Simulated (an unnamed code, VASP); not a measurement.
## Cross-check of GaSi3C3N between VASP and the unnamed code

Aim: how closely do two programs agree when they are given the same cell, functional and k mesh? The cell is generated by rule, not measured, and may not be a known phase. The cell is taken from a series of runs on this material, whose earlier steps may have relaxed, scaled, displaced or heated it; both programs get it as it stands.

Calculated with the unnamed code; plane waves, with VASP 6.6.1 beside it; PBEsol.

### Step 1. Starting point

Symmetry: P3m1, No. 156, trigonal system. The conventional cell has a = 3.107 Å, b = 3.107 Å, c = 10.170 Å, α = 90.00°, β = 90.00°, γ = 120.00°. Nearest to C lie 4 Si at 1.90 to 1.91 Å. C has 4 Si at 1.90 to 1.91 Å nearest. C has 3 Ga at 1.90 Å and 1 Si at 1.91 Å nearest. Ga has 3 C at 1.90 Å and 1 N at 1.91 Å nearest. Nearest to N lie 3 Si at 1.90 Å and 1 Ga at 1.91 Å. Nearest to Si lie 3 N at 1.90 Å and 1 C at 1.91 Å. Farther neighbours and most contacts between anions are not listed.

Coordinates:

```xyz
8
Lattice="3.1075 0.0000 0.0000 -1.5537 2.6912 0.0000 0.0000 0.0000 10.1700" Properties=species:S:1:pos:R:3 pbc="T T T"
C     1.5537    0.8971    4.4494
C     0.0000    1.7941    6.9919
C     1.5537    0.8971    9.5344
Ga    0.0000    1.7941    0.0000
N     0.0000    1.7941    1.9069
Si    1.5537    0.8971    2.5425
Si    0.0000    1.7941    5.0850
Si    1.5537    0.8971    7.6275
```

### Step 2. VASP: relaxation of cell and atoms, PBEsol, pair 1

The relaxed volume is the usual yardstick between codes: in a stiff, nearly cubic crystal its relative difference is about their pressure difference at one cell divided by the bulk modulus.

Lines of VASP's logs that name or quote its potential files are left out.

Input file INCAR:

```
SYSTEM = GaSi3C3N
PREC = Accurate
ENCUT = 600
EDIFF = 1E-07
NELM = 120
ISMEAR = 0
SIGMA = 0.1
LREAL = .FALSE.
ALGO = Normal
GGA = PS
NBANDS = 29
LORBIT = 11
LWAVE = .FALSE.
LCHARG = .FALSE.
ISIF = 3
IBRION = 2
NSW = 80
EDIFFG = -0.005
LASPH = .TRUE.
GGA_COMPAT = .FALSE.
NELMIN = 4
KPAR = 2
```

Input file POSCAR:

```
GaSi3C3N
1.0
    3.1074980000      0.0000000000      0.0000000000
   -1.5537490000      2.6911720000      0.0000000000
    0.0000000000      0.0000000000     10.1700000000
C Ga N Si
3 1 1 3
Direct
    0.6666667286      0.3333334572      0.4375000000
    0.3333333953      0.6666667905      0.6875000000
    0.6666667286      0.3333334572      0.9375000000
    0.3333333953      0.6666667905      0.0000000000
    0.3333333953      0.6666667905      0.1875000000
    0.6666667286      0.3333334572      0.2500000000
    0.3333333953      0.6666667905      0.5000000000
    0.6666667286      0.3333334572      0.7500000000
```

Input file KPOINTS:

```
Automatic mesh
0
Gamma
9 9 2
0 0 0
```

PAW data sets: C, Ga_d, N and Si (PBE family, release 64).

On the command line:

```sh
> mpirun -np 2 vasp_std
```

Numbers of over 12 decimals in the logs are rounded to 6 here.

The log of the run:

```text
[banner, memory and clock lines left out]
running    2 mpi-ranks, on    1 nodes
 distrk:  each k-point on    1 cores,    2 groups
 distr:  one band on    1 cores,    1 groups

 POSCAR found type information on POSCAR C GaN Si
 POSCAR found :  4 types and       8 ions
|                                                                             |
|               ----> ADVICE to this user running VASP <----                  |
|                                                                             |
|     You enforced a specific xc type in the INCAR file but a different       |
|     [... a line on the potential file left out ...]
|     I HOPE YOU KNOW WHAT YOU ARE DOING!                                     |
|                                                                             |

 LDA part: xc-table for (Slater+PW92), standard interpolation
 POSCAR, INCAR and KPOINTS ok, starting setup
 FFT: planning ... GRIDC
 FFT: planning ... GRID_SOFT
 FFT: planning ... GRID
 WAVECAR not read
 entering main loop
       N       E                     dE             d eps       ncg     rms          rms(c)
DAV:   1     0.333792476569E+03    0.33379E+03   -0.20947E+04  1474   0.201E+03
DAV:   2    -0.178146518482E+02   -0.35161E+03   -0.33140E+03  1577   0.500E+02
DAV:   3    -0.650705099300E+02   -0.47256E+02   -0.46392E+02  1609   0.136E+02
DAV:   4    -0.671966094311E+02   -0.21261E+01   -0.21181E+01  1923   0.306E+01
DAV:   5    -0.672392365152E+02   -0.42627E-01   -0.42568E-01  1856   0.409E+00    0.164E+01
DAV:   6    -0.588601368827E+02    0.83791E+01   -0.23357E+01  2048   0.374E+01    0.686E+00
DAV:   7    -0.589365621358E+02   -0.76425E-01   -0.49367E+00  1720   0.111E+01    0.375E+00
DAV:   8    -0.589077374608E+02    0.28825E-01   -0.97865E-01  1788   0.624E+00    0.209E+00
DAV:   9    -0.588407881496E+02    0.66949E-01   -0.14688E-01  1888   0.363E+00    0.748E-01
DAV:  10    -0.588266405904E+02    0.14148E-01   -0.63177E-02  2240   0.168E+00    0.213E-01
DAV:  11    -0.588275284512E+02   -0.88786E-03   -0.10504E-02  1611   0.639E-01    0.181E-01
DAV:  12    -0.588275887854E+02   -0.60334E-04   -0.60606E-04  2080   0.195E-01    0.781E-02
DAV:  13    -0.588274866402E+02    0.10215E-03   -0.86535E-04  2197   0.188E-01    0.336E-02
DAV:  14    -0.588274539710E+02    0.32669E-04   -0.96382E-05  1724   0.830E-02    0.190E-02
DAV:  15    -0.588274532077E+02    0.76335E-06   -0.26056E-05  1767   0.268E-02    0.826E-03
DAV:  16    -0.588274510330E+02    0.21746E-05   -0.63815E-06  1864   0.179E-02    0.336E-03
DAV:  17    -0.588274509234E+02    0.10969E-06   -0.15885E-06  1819   0.746E-03    0.243E-03
DAV:  18    -0.588274509152E+02    0.81977E-08   -0.29788E-07  1456   0.347E-03
   1 F= -.58827451E+02 E0= -.58824257E+02  d E =-.588275E+02
[... from here on, the cycles between the ionic steps are left out ...]
   2 F= -.59070714E+02 E0= -.59067366E+02  d E =-.243263E+00
   8 F= -.59241376E+02 E0= -.59239448E+02  d E =-.346146E-02
   9 F= -.59241928E+02 E0= -.59240008E+02  d E =-.401304E-02
  10 F= -.59243342E+02 E0= -.59241425E+02  d E =-.141467E-02
  11 F= -.59243342E+02 E0= -.59241425E+02  d E =-.141467E-02
  12 F= -.59243352E+02 E0= -.59241440E+02  d E =-.946441E-05
  13 F= -.59243381E+02 E0= -.59241466E+02  d E =-.384569E-04
  14 F= -.59243381E+02 E0= -.59241466E+02  d E =-.384361E-04
  15 F= -.59243381E+02 E0= -.59241466E+02  d E =-.384777E-04
  16 F= -.59243388E+02 E0= -.59241475E+02  d E =-.753898E-05
  17 F= -.59243388E+02 E0= -.59241475E+02  d E =-.762534E-05
  18 F= -.59243393E+02 E0= -.59241480E+02  d E =-.449170E-05
  19 F= -.59243393E+02 E0= -.59241480E+02  d E =-.450839E-05
 curvature:  -0.61 expect dE=-0.189E-05 dE for cont linesearch -0.757E-07
 ZBRENT: accuracy reached
 trial: gam= 0.22791 g(F)=  0.258E-05 g(S)=  0.514E-06 ort = 0.128E-05 (trialstep = 0.903E+00)
 search vector abs. value=  0.437E-05
 bond charge predicted
       N       E                     dE             d eps       ncg     rms          rms(c)
DAV:   1    -0.592433951280E+02   -0.22707E-05   -0.41541E-04  1402   0.124E-01    0.584E-03
DAV:   2    -0.592433951496E+02   -0.21671E-07   -0.85524E-06  1864   0.236E-02    0.293E-03
DAV:   3    -0.592433948911E+02    0.25853E-06   -0.54842E-07  2006   0.947E-03    0.134E-03
DAV:   4    -0.592433948413E+02    0.49845E-07   -0.17843E-07  1135   0.346E-03
  20 F= -.59243395E+02 E0= -.59241482E+02  d E =-.197960E-05
 trial-energy change:   -0.000002  1 .order   -0.000002   -0.000003   -0.000001
 step:   1.3885(harm=  1.3885)  dis= 0.00045  next Energy=   -59.243395 (dE=-0.235E-05)
 reached required accuracy - stopping structural energy minimisation
```

Parts of OUTCAR (step 2):

```text
ion  position               nearest neighbor table
   1  0.667  0.333  0.438-   7 1.90   7 1.90   7 1.90   6 1.91
   2  0.333  0.667  0.688-   8 1.90   8 1.90   8 1.90   7 1.91
   3  0.667  0.333  0.938-   4 1.90   4 1.90   4 1.90   8 1.91
   4  0.333  0.667  0.000-   3 1.90   3 1.90   3 1.90   5 1.91
   5  0.333  0.667  0.188-   6 1.90   6 1.90   6 1.90   4 1.91
   6  0.667  0.333  0.250-   5 1.90   5 1.90   5 1.90   1 1.91   7 3.11   7 3.11   7 3.11
   7  0.333  0.667  0.500-   1 1.90   1 1.90   1 1.90   2 1.91   8 3.11   6 3.11   8 3.11   6 3.11
                             6 3.11   8 3.11
   8  0.667  0.333  0.750-   2 1.90   2 1.90   2 1.90   3 1.91   7 3.11   7 3.11   7 3.11

  LATTYP: Found a hexagonal cell.
 ALAT       =     3.1074980000
 C/A-ratio  =     3.2727293791

 Subroutine GETGRP returns: Found  6 space group operations
 (whereof  6 operations were pure point group operations)

The static configuration has the point symmetry C_3v.

 Found     24 irreducible k-points:

   k-points           NKPTS =     24   k-points in BZ     NKDIM =     24   number of bands    NBANDS=     29

   dimension x,y,z NGX =    28 NGY =   28 NGZ =   84
   dimension x,y,z NGXF=    56 NGYF=   56 NGZF=  168

   ENCUT  =  600.0 eV  44.10 Ry    6.64 a.u.   6.21  6.21 20.31*2*pi/ulx,y,z

   NELECT =      42.0000    total number of electrons

 k-points in reciprocal lattice and weights: Automatic mesh
   0.00000000  0.00000000  0.00000000       0.006
   0.11111111  0.00000000  0.00000000       0.037
   0.22222222  0.00000000  0.00000000       0.037
   0.33333333  0.00000000  0.00000000       0.037
   0.44444444  0.00000000  0.00000000       0.037
   0.11111111  0.11111111  0.00000000       0.037
   0.22222222  0.11111111  0.00000000       0.074
   0.33333333  0.11111111  0.00000000       0.074
   0.44444444  0.11111111  0.00000000       0.037
[...]
0.33333333  0.22222222  0.50000000       0.074
   0.33333333  0.33333333  0.50000000       0.012

 average (electrostatic) potential at core
       1 -46.1409       2 -45.4251       3 -44.6571       4 -60.5213       5 -62.0226
       6 -82.8059       7 -81.1240       8 -80.4039

 E-fermi :   9.1055

 k-point     1 :       0.0000    0.0000    0.0000
  band No.  band energies     occupation
    ...
     16       6.3137      2.00000
     17       6.9204      2.00000
     18       7.2416      2.00000
     19       7.2416      2.00000
     20       9.0255      1.74253
     21       9.4211      0.00001
     22       9.4211      0.00001
     23      12.2615      0.00000
     24      13.2009      0.00000
     25      13.2009      0.00000
    ...

 k-point     2 :       0.1111    0.0000    0.0000
  band No.  band energies     occupation
    ...
     16       6.0335      2.00000
     17       6.3391      2.00000
     18       6.8075      2.00000
     19       7.0110      2.00000
     20       8.5197      2.00000
     21       9.1569      0.46789
     22       9.6567      0.00000
     23      12.3979      0.00000
     24      12.8044      0.00000
     25      13.4941      0.00000
    ...

 k-point     3 :       0.2222    0.0000    0.0000
  band No.  band energies     occupation
    ...
     17       5.4493      2.00000
     18       6.0936      2.00000
     19       6.4892      2.00000
     20       6.9487      2.00000
     21       8.5453      2.00000
     22      10.0911      0.00000
     23      11.7462      0.00000
     24      12.1310      0.00000
     25      13.1051      0.00000
     26      13.5928      0.00000
    ...

  Total       -0.0005463     -0.0005463     -0.0057534      0.0000000      0.0000000     -0.0000000
  in kB       -0.0102124     -0.0102124     -0.1075572      0.0000000      0.0000000     -0.0000000
  external PRESSURE =      -0.0426607 kB  Pullay stress =       0.0000000 kB

  energy-cutoff  :      600.00
  volume of cell :       85.70
      direct lattice vectors                 reciprocal lattice vectors
     3.107859329  0.000000000 -0.000000000     0.321764885  0.185771058 -0.000000000
    -1.553929664  2.691484920 -0.000000000    -0.000000000  0.371542115 -0.000000000
     0.000000000  0.000000000 10.245774398     0.000000000  0.000000000  0.097601212

 POSITION                                       TOTAL-FORCE (eV/Angst)
 -----------------------------------------------------------------------------------
      1.55393      0.89716      4.48245        -0.000000      0.000000     -0.000315
      0.00000      1.79432      7.01214         0.000000      0.000000      0.000899
      1.55393      0.89716      9.52584         0.000000      0.000000      0.001461
      0.00000      1.79432     10.10108        -0.000000      0.000000      0.001250
      0.00000      1.79432      2.07763         0.000000     -0.000000      0.000469
      1.55393      0.89716      2.63420        -0.000000      0.000000     -0.002688
      0.00000      1.79432      5.15193        -0.000000      0.000000     -0.002335
      1.55393      0.89716      7.68217        -0.000000      0.000000      0.001259
 -----------------------------------------------------------------------------------
    total drift:                                0.000000     -0.000593     -0.000702

  FREE ENERGIE OF THE ION-ELECTRON SYSTEM (eV)
  ---------------------------------------------------
  free  energy   TOTEN  =       -59.2433948413 eV

  energy  without entropy=      -59.2395700970  energy(sigma->0) =      -59.24148247

 reached required accuracy - stopping structural energy minimisation

 total charge
# of ion       s       p       d       tot
------------------------------------------
    1        0.831   1.684   0.000   2.515
    2        0.831   1.679   0.000   2.510
    3        0.842   1.680   0.000   2.522
    4        0.899   1.054  10.157  12.110
    5        1.222   2.511   0.000   3.733
    6        0.690   0.856   0.000   1.546
    7        0.712   0.949   0.000   1.661
    8        0.708   0.950   0.000   1.658
--------------------------------------------------
tot          6.736  11.363  10.157  28.256

[... 3 further parts left out ...]
```

CONTCAR:

```
GaSi3C3N
   1.00000000000000
     3.1078593289273866    0.0000000000000000   -0.0000000000000000
    -1.5539296644636933    2.6914849199726114   -0.0000000000000000
     0.0000000000000000    0.0000000000000000   10.2457743981304183
  C               Ga              N               Si
     3     1     1     3
Direct
     0.6666667285999992    0.3333334571999984    0.4374924199862442
     0.3333333953000022    0.6666667905000025    0.6843929505455706
     0.6666667285999992    0.3333334571999984    0.9297338263479287
     0.3333333953000022    0.6666667905000025    0.9858772804359335
     0.3333333953000022    0.6666667905000025    0.2027789537528814
     0.6666667285999992    0.3333334571999984    0.2571006917498332
     0.3333333953000022    0.6666667905000025    0.5028346233723407
     0.6666667285999992    0.3333334571999984    0.7497892538092674
```

The k-mesh is coarse for a metal. The run keeps the 6 symmetry operations of its start, so it cannot find a distortion of lower symmetry.

[end of part 1 of 3]

[Lines on the potential files, build, host, timing and source positions are cut from VASP's logs without a mark.]

[Logs are printed without paths, hosts, clocks, repeated set-up lines and the standing remarks that a program may print on its own settings, such as how far it seeks lower states.]

[Hosts, paths, dates, database ids (printed as entryN), source tags and the programs' standing remarks are cut or masked in the printed files.]

[VASP runs that did not converge can be left out without a line of their own.]
